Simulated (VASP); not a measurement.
VASP runs on In (space group Fd-3m) share one base input (PBE GGA, plane waves, VASP's PBE PAW potentials (set 64)) and change the settings named in each case.

POSCAR:
```
In
1
    0.0000000000     3.1442920000     3.1442920000
    3.1442920000     0.0000000000     3.1442920000
    3.1442920000     3.1442920000     0.0000000000
In
2
Direct
  0.7500000000   0.7500000000   0.7500000000
  0.5000000000   0.5000000000   0.5000000000
```

### KPOINTS
```
K-points
0
Gamma
 7 7 7
0 0 0
```

**INCAR**
```
ALGO = Normal
EDIFF = 1E-6
ENCUT = 300
GGA = PE
ISIF = 2
ISMEAR = -1
LASPH = T
LCHARG = F
LMAXMIX = 4
LREAL = F
LWAVE = F
NELM = 100
PREC = Accurate
SIGMA = 0.136
SYSTEM = In
```

POTCAR, in this order: In_d (PBE.64 set). Program: vasp_std.

```csv
change,E(σ→0) (eV/atom),pressure (GPa),−TS (eV)
base run,-2.0827,7.34,-0.0892
GGA = PS,-2.5230,4.67,-0.0890
"GGA_COMPAT = .FALSE., LNONCOLLINEAR = .TRUE., LSORBIT = .TRUE., MAGMOM = 0.0 0.0 0.0 0.0 0.0 0.0, program vasp_ncl",-2.1224,___,___
KPOINTS 5×5×5 Γ-centred mesh,-2.0877,7.50,-0.0922
```

Question: Fill in the missing entries.

Answer: 
- GGA_COMPAT = .FALSE., LNONCOLLINEAR = .TRUE., LSORBIT = .TRUE., MAGMOM = 0.0 0.0 0.0 0.0 0.0 0.0, program vasp_ncl, pressure (GPa): 7.27
- GGA_COMPAT = .FALSE., LNONCOLLINEAR = .TRUE., LSORBIT = .TRUE., MAGMOM = 0.0 0.0 0.0 0.0 0.0 0.0, program vasp_ncl, −TS (eV): -0.0893

Energies of different potentials or functionals have different zeros.  Unless said otherwise, spin-orbit coupling is left out, though it shifts the bands of the heavy elements here. At 300 eV the pressure can carry a Pulay error.

Left out are runs that ran out of time, are held back, or changed the cell or the kind of run, fixed moments of cells without a moment, rows past the twelfth, gaps on odd meshes, pressures of charged cells and columns that move by less than the noise.

The structure was generated: In was put into an ordered model structure, which need not be its known phase. The cell was not relaxed at this level.
